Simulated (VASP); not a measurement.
The input files of a VASP run:

**KPOINTS**
```
Automatic mesh
0
Gamma
7 7 7
0 0 0
```

POSCAR:
```
InN
1
    0.0000000000     2.5398000000     2.5398000000
    2.5398000000     0.0000000000     2.5398000000
    2.5398000000     2.5398000000     0.0000000000
In N
1 2
Direct
  0.0000000000   0.0000000000   0.0000000000
  0.2500000000   0.2500000000   0.2500000000
  0.3000000000   0.3000000000   0.3000000000
```

### INCAR
```
SYSTEM = InN
PREC = Accurate
ENCUT = 520
EDIFF = 1E-6
NELM = 40
ALGO = Normal
LREAL = .FALSE.
LASPH = .TRUE.
ISMEAR = 0
SIGMA = 0.05
GGA = PE
LMAXMIX = 4
LWAVE = .FALSE.
LCHARG = .FALSE.
ISIF = 2
```

POTCAR, in this order: In_d N (PBE.64 set). Program: vasp_std.

Output

standard output:
```
 POSCAR found type information on POSCAR InN
 POSCAR found :  2 types and       3 ions
 Reading from existing POTCAR
 Reading from existing POTCAR
 LDA part: xc-table for (Slater+PW92), standard interpolation

 -----------------------------------------------------------------------------
|                                                                             |
|           W    W    AA    RRRRR   N    N  II  N    N   GGGG   !!!           |
|           W    W   A  A   R    R  NN   N  II  NN   N  G    G  !!!           |
|           W    W  A    A  R    R  N N  N  II  N N  N  G       !!!           |
|           W WW W  AAAAAA  RRRRR   N  N N  II  N  N N  G  GGG   !            |
|           WW  WW  A    A  R   R   N   NN  II  N   NN  G    G                |
|           W    W  A    A  R    R  N    N  II  N    N   GGGG   !!!           |
|                                                                             |
|     The distance between some ions is very small. Please check the          |
|     nearest-neighbor list in the OUTCAR file.                               |
|     I HOPE YOU KNOW WHAT YOU ARE DOING!                                     |
|                                                                             |
 -----------------------------------------------------------------------------

 POSCAR, INCAR and KPOINTS ok, starting setup
 WAVECAR not read
 entering main loop
       N       E                     dE             d eps       ncg     rms          rms(c)
DAV:   1     0.478440329500E+03    0.47844E+03   -0.13009E+04  1351   0.207E+03
DAV:   2     0.223598320793E+03   -0.25484E+03   -0.25124E+03  1441   0.524E+02
DAV:   3     0.196931798633E+03   -0.26667E+02   -0.26556E+02  1722   0.175E+02
DAV:   4     0.196152111514E+03   -0.77969E+00   -0.77943E+00  1674   0.322E+01
DAV:   5     0.196127653945E+03   -0.24458E-01   -0.24455E-01  1900   0.489E+00    0.441E+02
DAV:   6     0.221282324223E+03    0.25155E+02   -0.42322E+01  1856   0.101E+02    0.122E+02
DAV:   7     0.222635538496E+03    0.13532E+01   -0.25193E+01  1840   0.514E+01    0.541E+01
DAV:   8     0.222732894767E+03    0.97356E-01   -0.39239E+00  1857   0.325E+01    0.428E+00
DAV:   9     0.222795104585E+03    0.62210E-01   -0.35958E-01  1833   0.769E+00    0.448E+00
DAV:  10     0.222793399746E+03   -0.17048E-02   -0.53318E-01  2015   0.871E+00    0.145E+01
DAV:  11     0.222822156625E+03    0.28757E-01   -0.14886E-01  2001   0.591E+00    0.504E+00
DAV:  12     0.222820555389E+03   -0.16012E-02   -0.27359E-02  1741   0.155E+00    0.145E+00
DAV:  13     0.222820682109E+03    0.12672E-03   -0.13302E-03  1938   0.534E-01    0.468E-01
DAV:  14     0.222820657262E+03   -0.24848E-04   -0.37558E-04  1854   0.223E-01    0.473E-01
DAV:  15     0.222820668620E+03    0.11359E-04   -0.43042E-05  2022   0.928E-02    0.251E-01
DAV:  16     0.222820670286E+03    0.16656E-05   -0.17900E-05  1819   0.507E-02    0.119E-02
DAV:  17     0.222820670266E+03   -0.20205E-07   -0.84531E-07   884   0.113E-02
   1 F= 0.22282067E+03 E0= 0.22282142E+03  d E =-.149573E-02
```

**OUTCAR**
```
------------------------ aborting loop because EDIFF is reached ----------------------------------------
  FORCE on cell =-STRESS in cart. coord.  units (eV):
  Direction    XX          YY          ZZ          XY          YZ          ZX
  --------------------------------------------------------------------------------------
  Total      234.6714583    234.6714583    234.6714583    207.5582701    207.5582701    207.5582701
  in kB    11474.7254274  11474.7254274  11474.7254274  10148.9724250  10148.9724250  10148.9724250
  external PRESSURE =   11474.7254274 kB  Pullay stress =       0.0000000 kB
  volume of cell :       32.77
      direct lattice vectors                 reciprocal lattice vectors
     0.000000000  2.539800000  2.539800000    -0.196865895  0.196865895  0.196865895
     2.539800000  0.000000000  2.539800000     0.196865895 -0.196865895  0.196865895
     2.539800000  2.539800000  0.000000000     0.196865895  0.196865895 -0.196865895
 POSITION                                       TOTAL-FORCE (eV/Angst)
 -----------------------------------------------------------------------------------
      0.00000      0.00000      0.00000         1.806217      1.806217      1.806217
      1.26990      1.26990      1.26990      -837.968682   -837.968682   -837.968682
      1.52388      1.52388      1.52388       836.162465    836.162465    836.162465
 -----------------------------------------------------------------------------------
    total drift:                               -0.000433     -0.000433     -0.000433
  FREE ENERGIE OF THE ION-ELECTRON SYSTEM (eV)
  ---------------------------------------------------
  free  energy   TOTEN  =       222.8206702657 eV

  energy  without entropy=      222.8221659979  energy(sigma->0) =      222.82141813
```
(Selected blocks of OUTCAR.)

Q: Read the log: what went wrong, and how is it fixed?

A: The cause: one atom is typed twice, on or next to the same site. The run ends without an error. To mend it, correct POSCAR.
File POSCAR:
```
InN
1
    0.0000000000     2.5398000000     2.5398000000
    2.5398000000     0.0000000000     2.5398000000
    2.5398000000     2.5398000000     0.0000000000
In N
1 1
Direct
  0.0000000000   0.0000000000   0.0000000000
  0.2500000000   0.2500000000   0.2500000000
```
The mended run (PBE GGA, plane waves, VASP's PBE PAW potentials (set 64)) converges, and its OSZICAR ends with
```
   1 F= -.10680960E+02 E0= -.10680848E+02  d E =-.224878E-03
```

The electron count is odd and the run is not spin-polarised, which forces a metal.
